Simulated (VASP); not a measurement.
Method: HSE06 screened hybrid, VASP's PBE PAW potentials (set 64) (plane waves; VASP 6.6.1).

VASP input:

File POSCAR:
```
C35Si35
1
    4.6409808259    -8.0384148410     0.0000000000
    4.6409808259     8.0384148410     0.0000000000
    0.0000000000     0.0000000000    10.1276834097
Si C
35 35
Direct
  0.9997348584   0.9984957852   0.0000184351
  0.9995840127   0.9976128442   0.5017336624
  0.2206463928   0.1078896692   0.7532989743
  0.1113321432   0.2233477600   0.2491964380
  0.9987225507   0.3318128332   0.0005135705
  0.0005036775   0.3298824391   0.4967901036
  0.2209667316   0.4447989591   0.7512790366
  0.1112088965   0.5558940047   0.2506218940
  0.9988501773   0.6646193595   0.0007353277
  0.9995454868   0.6657293997   0.4999046832
  0.2201758148   0.7743519022   0.7510886624
  0.1109215255   0.8885714721   0.2509641025
  0.3317791019   0.9984916153   0.0001124013
  0.3313165878   0.9975646685   0.5018990318
  0.5551400695   0.1103560190   0.7522830007
  0.4450401820   0.2233698285   0.2494368315
  0.3322394889   0.3315233596   0.0010809524
  0.5574453841   0.4449851375   0.7514408256
  0.4460150177   0.5589767632   0.2493984304
  0.3325874792   0.6662462244   0.0006761431
  0.3358071250   0.6687209332   0.4980320683
  0.5547400440   0.7763447862   0.7516384789
  0.4441123440   0.8905573989   0.2516595445
  0.6663266350   0.9996703317   0.0007419589
  0.6654884113   0.9976656824   0.4994220254
  0.8882501943   0.1102793753   0.7522721797
  0.7778395333   0.2225829591   0.2496882111
  0.6661367204   0.3317608719   0.0006484971
  0.6628276645   0.3301548669   0.4970624816
  0.8878948603   0.4426252636   0.7518562752
  0.7779463497   0.5558496286   0.2506651244
  0.6667954671   0.6663514642   0.0007089104
  0.6664206083   0.6685003754   0.4983959418
  0.8873342637   0.7743895468   0.7510769740
  0.7796260366   0.8904549010   0.2517159733
  0.9997559394   0.9981236645   0.8108506765
  0.0040576964   0.0018829590   0.3156043947
  0.1087721269   0.2200545756   0.0597498973
  0.9991735010   0.3319650808   0.8140639025
  0.9990963856   0.3319883672   0.3118169444
  0.2085322243   0.4575381902   0.5679108612
  0.1107701605   0.5545886097   0.0622818215
  0.9990686956   0.6649209961   0.8136241978
  0.9993836556   0.6655286271   0.3133449865
  0.2201697497   0.7779078594   0.5627373254
  0.1103974939   0.8877319601   0.0621399832
  0.3315465530   0.9980384474   0.8108716955
  0.3310220164   0.0019746352   0.3157402437
  0.5519865262   0.1104289378   0.5634680732
  0.4442948361   0.2200257584   0.0601009517
  0.3320623111   0.3305860568   0.8078311738
  0.3339129713   0.3354611974   0.2876517018
  0.5829479369   0.4579192778   0.5688308488
  0.4448301058   0.5564992482   0.0595794568
  0.3333832324   0.6665538565   0.8142649377
  0.3335082986   0.6679471505   0.3121276790
  0.5552851568   0.7771499784   0.5624572385
  0.4436675324   0.8900038174   0.0624376374
  0.6662300667   0.9993225384   0.8135112579
  0.6665831743   0.9999179261   0.3133374393
  0.8917682997   0.1103993245   0.5634627008
  0.7773570412   0.2215405570   0.0622985364
  0.6661256216   0.3318890037   0.8144575951
  0.6659233771   0.3320518483   0.3119180145
  0.8887550229   0.4440699756   0.5632444977
  0.7770254590   0.5546077570   0.0623412110
  0.6665066317   0.6668471974   0.8145214439
  0.6675347895   0.6677234238   0.3123149291
  0.8913070299   0.7782082485   0.5626348064
  0.7794695440   0.8900765188   0.0625317872
```

**KPOINTS**
```
Automatic mesh
0
Gamma
1 1 1
0 0 0
```

INCAR:
```
AEXX = 0.25
ALGO = Normal
EDIFF = 1E-5
ENCUT = 400
GGA = PE
HFSCREEN = 0.2
ISIF = 0
ISMEAR = 0
ISPIN = 2
ISYM = 0
LASPH = .TRUE.
LCHARG = .FALSE.
LHFCALC = .TRUE.
LORBIT = 10
LREAL = Auto
LWAVE = .FALSE.
MAGMOM = 70*0.0286
NELECT = 278.0
NELM = 50
NELMIN = 4
NUPDOWN = 2
PREC = Normal
PRECFOCK = Fast
SIGMA = 0.05
SYSTEM = C35Si35
```

POTCAR, in this order: Si C (PBE.64 set). Program: vasp_gam. Read from the step before: WAVECAR.

Problem. What will the output report for the largest plane-wave count and the FFT grid (NGX, NGY, NGZ)?

Solution. 
| Property | Result |
|---|---|
| largest plane-wave count | 6857 |
| FFT grid (NGX, NGY, NGZ) | 48 × 48 × 50 |

The cell is a supercell with a defect, built from SiC (4h): vac_Si-vac_C, charge +2. The cell's shape comes from a PBE relaxation.
